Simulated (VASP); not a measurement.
Here is the system:

```xyz
2
Lattice="0.0000 2.7342 2.7342 2.7342 0.0000 2.7342 2.7342 2.7342 0.0000" Properties=species:S:1:pos:R:3 pbc="T T T"
Si     0.0000     0.0000     0.0000
Si     1.3671     1.3671     1.3671
```

All values below come from PBE GGA, VASP's PBE PAW potentials (set 64) (plane waves; VASP). Numerical set-up: 480 eV cut-off, 8×8×8 Γ-centred mesh, Gaussian smearing of 0.050 eV, potentials Si.

Stress in GPa, positive for a compressed cell; the cube axes lie along x, y and z, and the ions stay on their sites.

| strain | σxx | σyy | σzz |
|---|---|---|---|
| none | 0.01 | 0.01 | 0.01 |
| εxx = +1.5 %, εyy = +1.5 % | -2.95 | -2.95 | -1.55 |
| εxx = -1.5 % | 2.35 | 0.92 | 0.92 |
| εxx = +0.5 %, εyy = +0.5 %, εzz = +0.5 % | -1.28 | -1.28 | -1.28 |

**Question.** Fit C11 and C12 to these rows, and predict the stress for εzz = +2.0 %.

**Answer.** Least squares on Δσ_i = −C11 ε_i − C12 (ε_j + ε_k) over all components shown gives C11 = 148 GPa and C12 = 54 GPa, and so σxx, σyy, σzz = -1.06, -1.06, -2.95 GPa. The run gave -1.03, -1.03, -3.00 GPa; the difference holds the non-linear terms and numerical noise.

Left out are shears, moved atoms, failed runs and, from the fit, strains over 2.5 %.

The compound is Si in the diamond structure.
